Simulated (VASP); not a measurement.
# ZrRe (Fm-3m) in VASP: a series of runs, part 2 of 2

VASP 6.6.1. Earlier steps stand in the parts before.

## (3) Relaxation of cell and atoms, PBE

INCAR

```
PREC = Accurate
ENCUT = 600
EDIFF = 1E-6
ISMEAR = 0
SIGMA = 0.1
LREAL = F
LASPH = T
NELM = 100
ALGO = Normal
ISIF = 3
LWAVE = F
LCHARG = F
GGA = PE
IBRION = 2
NSW = 100
EDIFFG = -0.01
```

KPOINTS

```
Automatic mesh
0
Gamma
  18 18 18
```

POSCAR

```
ZrRe
1.0
    0.0000000000      2.7395760300      2.7395760300
    2.7395760300      0.0000000000      2.7395760300
    2.7395760300      2.7395760300      0.0000000000
Zr Re
1 1
Direct
    0.5000000000      0.5000000000      0.5000000000
    0.0000000000      0.0000000000      0.0000000000
```

Potentials or basis: VASP PAW PBE potentials, release 64 (Zr_sv, Re).

Run with:

```console
$ cat potpaw_PBE.64/Zr_sv/POTCAR potpaw_PBE.64/Re/POTCAR > POTCAR
$ mpirun -np 1 vasp_std > vasp.out
```

OUTCAR:

```text
PREC = Accurate
   ENCUT = 600
   EDIFF = 1E-6
   ISMEAR = 0
   LREAL = F
   LASPH = T
   NELM = 100
   ISIF = 3
   GGA = PE
   IBRION = 2
   NSW = 100
   EDIFFG = -0.01

 ion  position               nearest neighbor table
   1  0.500  0.500  0.500-   2 2.74   2 2.74   2 2.74   2 2.74   2 2.74   2 2.74
   2  0.000  0.000  0.000-   1 2.74   1 2.74   1 2.74   1 2.74   1 2.74   1 2.74

  LATTYP: Found a face centered cubic cell.
 ALAT       =     5.4791520600

  Lattice vectors:

 A1 = (   0.0000000000,   2.7395760300,   2.7395760300)
 A2 = (   2.7395760300,   0.0000000000,   2.7395760300)
 A3 = (   2.7395760300,   2.7395760300,   0.0000000000)

Analysis of symmetry for initial positions (statically):
=====================================================================
 Subroutine PRICEL returns:
 Original cell was already a primitive cell.

 Routine SETGRP: Setting up the symmetry group for a
 face centered cubic supercell.

 Subroutine GETGRP returns: Found 48 space group operations
 (whereof 48 operations were pure point group operations)
 out of a pool of 48 trial point group operations.

The static configuration has the point symmetry O_h .

Analysis of symmetry for dynamics (positions and initial velocities):
=====================================================================
 Subroutine PRICEL returns:
 Original cell was already a primitive cell.

 Routine SETGRP: Setting up the symmetry group for a
 face centered cubic supercell.

 Subroutine GETGRP returns: Found 48 space group operations
 (whereof 48 operations were pure point group operations)
 out of a pool of 48 trial point group operations.

The dynamic configuration has the point symmetry O_h .

 Subroutine INISYM returns: Found 48 space group operations
 (whereof 48 operations are pure point group operations),
 and found     1 'primitive' translations

----------------------------------------------------------------------------------------

                                     Primitive cell

  volume of cell :      41.1226

  direct lattice vectors                    reciprocal lattice vectors
[... 121 lines left out ...]
  energy-cutoff  :      600.00
  volume of cell :       41.12
 maximum number of plane-waves:      1387
   NGX = 15   NGY = 15   NGZ = 15

 number of electron      19.0000000 magnetization

 Free energy of the ion-electron system (eV)
  ---------------------------------------------------
  ext. energy  EPLUGINS =         0.00000000
  ---------------------------------------------------
  free energy    TOTEN  =       -19.21600819 eV

  energy without entropy =      -19.20394369  energy(sigma->0) =      -19.20997594

 E-fermi :   7.0489     XC(G=0): -11.6581

 val. band max:        7.0457990977   @ k =  -0.3333   0.3333   0.0556
 cond. band min:       7.0495819940   @ k =   0.5000   0.1111   0.0556
 fundamental gap:      0.0037828963
 Fermi energy:         7.0488693981

 k-point     1 :       0.0000    0.0000    0.0000
  band No.  band energies     occupation
      1     -41.0138      2.00000
      2     -19.0329      2.00000
      3     -19.0329      2.00000
      4     -19.0329      2.00000
      5       0.6730      2.00000
      6       4.1503      2.00000
      7       4.1503      2.00000
      8       4.4790      2.00000
      9       4.4790      2.00000
     10       4.4790      2.00000
     11      12.3251      0.00000
     12      12.3251      0.00000
     13      12.3251      0.00000
[... 354 lines left out ...]
  band No.  band energies     occupation
      1     -41.0045      2.00000
      2     -19.1305      2.00000
      3     -19.0671      2.00000
      4     -19.0618      2.00000
      5       1.9304      2.00000
      6       4.4548      2.00000
      7       4.8340      2.00000
      8       5.0915      2.00000
      9       5.1800      2.00000
     10       5.4160      2.00000
     11      10.4016      0.00000
     12      11.0235      0.00000
     13      11.0589      0.00000

 [... further k-points ...]

------------------------ aborting loop because EDIFF is reached ----------------------------------------

  FORCE on cell =-STRESS in cart. coord.  units (eV):
  Direction    XX          YY          ZZ          XY          YZ          ZX
  --------------------------------------------------------------------------------------
  -------------------------------------------------------------------------------------
  Total       -0.0112128     -0.0112128     -0.0112128     -0.0000000      0.0000000      0.0000000
  in kB       -0.4368625     -0.4368625     -0.4368625     -0.0000000      0.0000000      0.0000000
  external PRESSURE =      -0.4368625 kB  Pullay stress =       0.0000000 kB

 VOLUME and BASIS-vectors are now :
 -----------------------------------------------------------------------------
  energy-cutoff  :      600.00
  volume of cell :       41.12
      direct lattice vectors                 reciprocal lattice vectors
     0.000000000  2.739576030  2.739576030    -0.182509992  0.182509992  0.182509992
     2.739576030  0.000000000  2.739576030     0.182509992 -0.182509992  0.182509992
     2.739576030  2.739576030  0.000000000     0.182509992  0.182509992 -0.182509992

 POSITION                                       TOTAL-FORCE (eV/Angst)
 -----------------------------------------------------------------------------------
      2.73958      2.73958      2.73958         0.000000      0.000000      0.000000
      0.00000      0.00000      0.00000         0.000000     -0.000000      0.000000
 -----------------------------------------------------------------------------------
    total drift:                                0.000000     -0.000000      0.000000

  FREE ENERGIE OF THE ION-ELECTRON SYSTEM (eV)
  ---------------------------------------------------
  free  energy   TOTEN  =       -19.2160081864 eV

  energy  without entropy=      -19.2039436939  energy(sigma->0) =      -19.20997594

 reached required accuracy - stopping structural energy minimisation
```

OSZICAR:

```text
N       E                     dE             d eps       ncg     rms          rms(c)
DAV:   1     0.127091362611E+03    0.12709E+03   -0.10644E+04  8183   0.170E+03
DAV:   2    -0.115176332498E+02   -0.13861E+03   -0.13462E+03  8394   0.465E+02
DAV:   3    -0.187565715713E+02   -0.72389E+01   -0.71215E+01  8826   0.918E+01
DAV:   4    -0.197228342754E+02   -0.96626E+00   -0.94412E+00  7405   0.193E+01
DAV:   5    -0.198003150626E+02   -0.77481E-01   -0.77437E-01  8001   0.600E+00    0.224E+01
DAV:   6    -0.193195318457E+02    0.48078E+00   -0.80060E-01  8617   0.157E+01    0.951E+00
DAV:   7    -0.192253598283E+02    0.94172E-01   -0.58487E-01  8690   0.656E+00    0.194E+00
DAV:   8    -0.192160895902E+02    0.92702E-02   -0.70344E-02  9338   0.413E+00    0.841E-01
DAV:   9    -0.192162178326E+02   -0.12824E-03   -0.15440E-02  7493   0.158E+00    0.204E-01
DAV:  10    -0.192160041038E+02    0.21373E-03   -0.12095E-03  8483   0.470E-01    0.559E-02
DAV:  11    -0.192160116225E+02   -0.75187E-05   -0.13977E-04  9586   0.101E-01    0.179E-02
DAV:  12    -0.192160089096E+02    0.27129E-05   -0.49840E-06  6074   0.503E-02    0.127E-02
DAV:  13    -0.192160076958E+02    0.12138E-05   -0.15534E-06  4052   0.289E-02    0.359E-03
DAV:  14    -0.192160081864E+02   -0.49060E-06   -0.45575E-06  5426   0.195E-02
   1 F= -.19216008E+02 E0= -.19209976E+02  d E =-.192160E+02
```

CONTCAR:

```text
ZrRe
   1.00000000000000
     0.0000000000000000    2.7395760299999998    2.7395760299999998
     2.7395760299999998    0.0000000000000000    2.7395760299999998
     2.7395760299999998    2.7395760299999998    0.0000000000000000
  Zr              Re
     1     1
Direct
     0.5000000000000000    0.5000000000000000    0.5000000000000000
     0.0000000000000000    0.0000000000000000    0.0000000000000000

  0.00000000E+00  0.00000000E+00  0.00000000E+00
  0.00000000E+00  0.00000000E+00  0.00000000E+00
```

It took 1.7 min on 1 thread of Intel Xeon Platinum 8488C (Sapphire Rapids), shared host; peak memory 0.29 GiB.

Results:

- Free energy: -19.2160 eV
- Pressure after relaxing: 0.0 GPa
- Band gap on the k mesh: zero (an odd number of electrons rules out a gap without spin polarisation)

Final structure:
```yaml
crystal:
  lattice:
    - [0.00000, 2.73958, 2.73958]
    - [2.73958, 0.00000, 2.73958]
    - [2.73958, 2.73958, 0.00000]
  atoms:
    - { symbol: Zr, position: [0.50000, 0.50000, 0.50000] }
    - { symbol: Re, position: [0.00000, 0.00000, 0.00000] }
```

Levels at points of the mesh, in eV from the Fermi level:
```csv
k point,band 8,band 9,band 10,band 11,band 12,band 13
"(0.00, 0.00, 0.00)",-2.57,-2.57,-2.57,5.28,5.28,5.28
"(0.50, 0.00, 0.00)",-0.74,0.40,0.40,0.71,0.71,1.10
"(0.50, 0.50, 0.00)",-1.53,0.43,0.72,0.72,3.78,3.78
```

Caveat: the relaxation stopped at its first step, so nothing moved; spin-orbit coupling is left out, which moves the levels of the heavy elements.
